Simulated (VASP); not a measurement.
All values below come from PBE GGA, VASP's PBE PAW potentials (set 64) (plane waves; VASP).

VASP ran on this input.

### INCAR
```
SYSTEM=Tb
PREC=Accurate; ENCUT=520; LREAL=.FALSE.
LASPH=.TRUE.
EDIFF=1E-7; NELM=100; ALGO=Normal
LMAXMIX=6
ISMEAR=1; SIGMA=0.1
GGA=PE
IBRION=2; NSW=30; ISIF=4
EDIFFG=-0.01
LWAVE=.FALSE.; LCHARG=.FALSE.
```

File POSCAR:
```
Tb
1
    1.7846604426    -3.0911221003     0.0000000000
    1.7846604426     3.0911221003     0.0000000000
    0.0000000000     0.0000000000     5.5316249884
Tb
2
Direct
  0.3333330000   0.6666670000   0.2500000000
  0.6666670000   0.3333330000   0.7500000000
```

### KPOINTS
```
Automatic mesh
0
Gamma
12 12 7
0 0 0
```

POTCAR, in this order: Tb_3 (PBE.64 set). Program: vasp_std.

Output of the run:

File OSZICAR:
```
       N       E                     dE             d eps       ncg     rms          rms(c)
DAV:   1     0.431545370222E+02    0.43155E+02   -0.89608E+03  1976   0.124E+03
DAV:   2    -0.677277663658E+01   -0.49927E+02   -0.48795E+02  2061   0.262E+02
DAV:   3    -0.901573711776E+01   -0.22430E+01   -0.20516E+01  2701   0.320E+01
DAV:   4    -0.906352152167E+01   -0.47784E-01   -0.46885E-01  2295   0.469E+00
DAV:   5    -0.906465204235E+01   -0.11305E-02   -0.11296E-02  2752   0.593E-01    0.242E+01
DAV:   6    -0.906936666392E+01   -0.47146E-02   -0.20205E-02  2382   0.122E+00    0.145E+01
DAV:   7    -0.907956521024E+01   -0.10199E-01   -0.37021E-02  2354   0.167E+00    0.221E-01
DAV:   8    -0.907928168195E+01    0.28353E-03   -0.20323E-03  2341   0.372E-01    0.635E-02
DAV:   9    -0.907928597975E+01   -0.42978E-05   -0.20945E-04  2436   0.115E-01    0.315E-02
DAV:  10    -0.907927958729E+01    0.63925E-05   -0.30115E-05  2371   0.413E-02    0.360E-02
DAV:  11    -0.907928058859E+01   -0.10013E-05   -0.37873E-06  2266   0.150E-02    0.116E-03
DAV:  12    -0.907928085090E+01   -0.26231E-06   -0.34399E-07  2386   0.482E-03    0.387E-03
DAV:  13    -0.907928071387E+01    0.13703E-06   -0.40099E-08  1323   0.159E-03    0.692E-04
DAV:  14    -0.907928069848E+01    0.15397E-07   -0.80655E-09  1253   0.841E-04
   1 F= -.90792807E+01 E0= -.90793999E+01  d E =-.907928E+01
       N       E                     dE             d eps       ncg     rms          rms(c)
DAV:   1    -0.908422368996E+01   -0.49430E-02   -0.18374E-01  1986   0.317E+00    0.270E-01
DAV:   2    -0.908184202051E+01    0.23817E-02   -0.31317E-03  2306   0.482E-01    0.171E-01
DAV:   3    -0.908080301475E+01    0.10390E-02   -0.13863E-03  2394   0.292E-01    0.813E-02
DAV:   4    -0.908081102756E+01   -0.80128E-05   -0.19535E-04  2462   0.105E-01    0.412E-02
DAV:   5    -0.908081148291E+01   -0.45535E-06   -0.44249E-06  2575   0.162E-02    0.659E-03
DAV:   6    -0.908081130394E+01    0.17896E-06   -0.52407E-07  2695   0.540E-03    0.160E-03
DAV:   7    -0.908081127119E+01    0.32758E-07   -0.39467E-08  1208   0.173E-03
   2 F= -.90808113E+01 E0= -.90806728E+01  d E =-.153057E-02
       N       E                     dE             d eps       ncg     rms          rms(c)
DAV:   1    -0.908336080314E+01   -0.25495E-02   -0.11750E-01  1986   0.253E+00    0.216E-01
DAV:   2    -0.908182379453E+01    0.15370E-02   -0.20141E-03  2301   0.386E-01    0.142E-01
DAV:   3    -0.908116503137E+01    0.65876E-03   -0.86274E-04  2414   0.230E-01    0.733E-02
DAV:   4    -0.908116852468E+01   -0.34933E-05   -0.12404E-04  2490   0.837E-02    0.348E-02
DAV:   5    -0.908116865519E+01   -0.13051E-06   -0.29185E-06  2541   0.133E-02    0.417E-03
DAV:   6    -0.908116854602E+01    0.10917E-06   -0.34807E-07  2472   0.435E-03    0.122E-03
DAV:   7    -0.908116852520E+01    0.20819E-07   -0.26485E-08  1133   0.142E-03
   3 F= -.90811685E+01 E0= -.90808044E+01  d E =-.188783E-02
```

**OUTCAR**
```
------------------------ aborting loop because EDIFF is reached ----------------------------------------
  FORCE on cell =-STRESS in cart. coord.  units (eV):
  Direction    XX          YY          ZZ          XY          YZ          ZX
  --------------------------------------------------------------------------------------
  Total        0.9464067      0.9464064      0.9454879      0.0000000      0.0000000      0.0000000
  in kB       24.8447090     24.8447010     24.8205876      0.0000000      0.0000000      0.0000000
  external PRESSURE =      24.8366659 kB  Pullay stress =       0.0000000 kB
  volume of cell :       61.03
      direct lattice vectors                 reciprocal lattice vectors
     1.775224590 -3.074778693  0.000000000     0.281654503 -0.162613329 -0.000000000
     1.775224590  3.074778693  0.000000000     0.281654503  0.162613329 -0.000000000
     0.000000000  0.000000000  5.590585831     0.000000000  0.000000000  0.178872131
 POSITION                                       TOTAL-FORCE (eV/Angst)
 -----------------------------------------------------------------------------------
      1.77522      1.02493      1.39765         0.000000      0.000000      0.000000
      1.77522     -1.02493      4.19294        -0.000000     -0.000000      0.000000
 -----------------------------------------------------------------------------------
    total drift:                               -0.000003      0.000105     -0.000011
  FREE ENERGIE OF THE ION-ELECTRON SYSTEM (eV)
  ---------------------------------------------------
  free  energy   TOTEN  =        -9.0811685252 eV

  energy  without entropy=       -9.0800762184  energy(sigma->0) =       -9.08080442

 reached required accuracy - stopping structural energy minimisation
```
(Selected blocks of OUTCAR.)

**CONTCAR**
```
Tb
   1.00000000000000
     1.7752245902131649   -3.0747786933534860    0.0000000000000000
     1.7752245902131649    3.0747786933534860    0.0000000000000000
     0.0000000000000000    0.0000000000000000    5.5905858309489194
  Tb
     2
Direct
     0.3333330000000032    0.6666669999999968    0.2500000000000000
     0.6666669999999968    0.3333330000000032    0.7500000000000000
```

### OUTCAR
```
 val. band max:        3.4826508934   @ k =   0.2500   0.2500   0.4286

 cond. band min:       3.4945501739   @ k =   0.2500   0.0000   0.0000


 Fermi energy:         3.4872899203

 k-point     1 :       0.0000    0.0000    0.0000
  band No.  band energies     occupation
      1     -19.4397      2.00000
      2     -18.7063      2.00000
      3     -18.7063      2.00000
      4     -18.5727      2.00000
      5     -18.5727      2.00000
      6     -18.5279      2.00000
      7      -1.5142      2.00000
      8       1.2712      2.00000
      9       5.0752     -0.00000
     10       5.2850     -0.00000
     11       5.2850     -0.00000
     12       5.6171      0.00000
     13       6.0242      0.00000

 k-point     2 :       0.0833    0.0000    0.0000
  band No.  band energies     occupation
      1     -19.4210      2.00000
      2     -18.7463      2.00000
      3     -18.7198      2.00000
      4     -18.6152      2.00000
      5     -18.5777      2.00000
      6     -18.5367      2.00000
      7      -1.3360      2.00000
      8       1.4424      2.00000
      9       4.8160     -0.00000
     10       4.8604     -0.00000
     11       5.4545     -0.00000
     12       5.8105      0.00000
     13       5.9471      0.00000

 k-point     3 :       0.1667    0.0000    0.0000
  band No.  band energies     occupation
      1     -19.3672      2.00000
      2     -18.8555      2.00000
      3     -18.7552      2.00000
      4     -18.7274      2.00000
      5     -18.5925      2.00000
      6     -18.5630      2.00000
      7      -0.8321      2.00000
      8       1.8905      2.00000
      9       4.1917     -0.00000
     10       4.2528     -0.00000
     11       5.3745     -0.00000
     12       5.9544      0.00000
     13       5.9560      0.00000

 k-point     4 :       0.2500    0.0000    0.0000
  band No.  band energies     occupation
      1     -19.2859      2.00000
      2     -19.0045      2.00000
      3     -18.8727      2.00000
...
```

The 4f electrons are frozen in the core of the lanthanide potential, so the 4f levels and their magnetism are missing. Tb is a metal: the band maximum and minimum printed above are only the mesh's levels nearest the Fermi energy, not the edges of a gap.

The crystal is elemental Tb in the hcp structure, run without spin polarisation. This cell is one point of a volume scan, at 0.94 of the reference volume. Symmetry was kept, so distortions that lower it aren't found.
